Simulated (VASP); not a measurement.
Crystal: Al3InN4.

```
Al In N
1.0
     6.36654   -0.01895   -0.02849
    -0.01638    5.55852   -0.00558
    -0.02303   -0.00522    5.15754
Al In N
6 2 8
Direct
  0.99104 0.15211 0.47074
  0.24088 0.65822 0.50247
  0.75655 0.67033 0.47271
  0.50065 0.79783 0.00634
  0.76244 0.34579 0.04661
  0.23138 0.34219 0.98842
  0.49342 0.17227 0.50061
  0.01780 0.84049 0.97901
  0.99879 0.19163 0.85638
  0.30124 0.62189 0.88233
  0.70925 0.64408 0.87987
  0.01291 0.87440 0.40341
  0.48811 0.79831 0.38832
  0.76973 0.34693 0.38231
  0.21212 0.34370 0.34002
  0.52641 0.19806 0.91996
```

The cell was built by a generator and needn't be a form met in nature.

```yaml
Program: VASP 6.6.1
Task: relaxation of cell and atoms
Functional: PBE
Potentials_or_basis: VASP PAW PBE potentials, release 64 (Al, In_d, N)
Cutoff: 520 eV
k_mesh: 3 × 3 × 4
Occupations: gaussian, width 0.05 eV
Spin: no spin polarisation
```

At the start: pressure 13.3 GPa; volume 11.41 Å³/atom.

Task: How do energy, volume and symmetry change on relaxing?

Result: Over 19 steps the energy falls by 309.3 meV/atom and the volume is 11.78 Å³/atom (+3.3 %); space group Pmn2_1 (No. 31, to 0.05 Å).

The path:
| step | energy change (eV) | largest force (eV/Å) | pressure (GPa) | volume (Å³) |
| --- | --- | --- | --- | --- |
| 1 | 0.0000 | 9.6009 | 13.34 | 182.51 |
| 2 | -1.8972 | 3.9836 | -9.46 | 208.65 |
| 3 | -3.6096 | 2.5022 | -3.61 | 194.72 |
| 4 | -4.5697 | 1.2383 | -1.23 | 190.56 |
| 5 | -4.5727 | 1.3176 | -1.01 | 190.31 |
| 6 | -4.8532 | 0.5622 | 1.02 | 187.66 |
| 7 | -4.8540 | 0.5594 | 1.15 | 187.52 |
| 8 | -4.9085 | 0.3128 | -0.51 | 189.26 |
| 9 | -4.9091 | 0.3289 | -0.77 | 189.47 |
| 10 | -4.9304 | 0.2395 | 0.02 | 188.59 |
| 11 | -4.9330 | 0.2358 | 0.43 | 188.19 |
| 12 | -4.9438 | 0.1022 | 0.00 | 188.64 |
| 13 | -4.9445 | 0.1240 | -0.04 | 188.76 |
| 14 | -4.9445 | 0.1370 | -0.14 | 188.81 |
| 15 | -4.9475 | 0.0875 | -0.02 | 188.67 |
| 16 | -4.9476 | 0.0950 | 0.05 | 188.65 |
| 17 | -4.9487 | 0.0458 | 0.02 | 188.71 |
| 18 | -4.9488 | 0.0486 | -0.08 | 188.72 |
| 19 | -4.9492 | 0.0278 | 0.12 | 188.55 |

Final structure:
```xyz
16
Lattice="6.4634 -0.0005 0.0004 -0.0002 5.5877 -0.0009 0.0000 -0.0005 5.2207" Properties=species:S:1:pos:R:3 pbc="T T T"
Al    0.0024    0.9999    2.6115
Al    1.6173    3.7020    2.6092
Al    4.8581    3.7007    2.6085
Al    3.2400    4.5851    5.2189
Al    4.8481    1.8840    5.2190
Al    1.6257    1.8850    5.2188
In    3.2317    0.9126    2.5934
In    0.0081    4.6735    5.2060
N     0.0053    1.1364    4.5190
N     1.7649    3.6427    4.5106
N     4.7126    3.6424    4.5116
N     0.0058    4.7052    2.1895
N     3.2374    4.4480    1.9071
N     4.9918    1.9417    1.9022
N     1.4746    1.9446    1.9011
N     3.2368    0.8802    4.7985
```

Timing: the PBE cell relaxation behind this (16 atoms in its input) took 3.9 min (wall time) on 2 MPI ranks of Intel Xeon 6975P-C (Granite Rapids). The command was `mpirun -np 2 vasp_std > vasp.out`. The host was shared with other jobs.
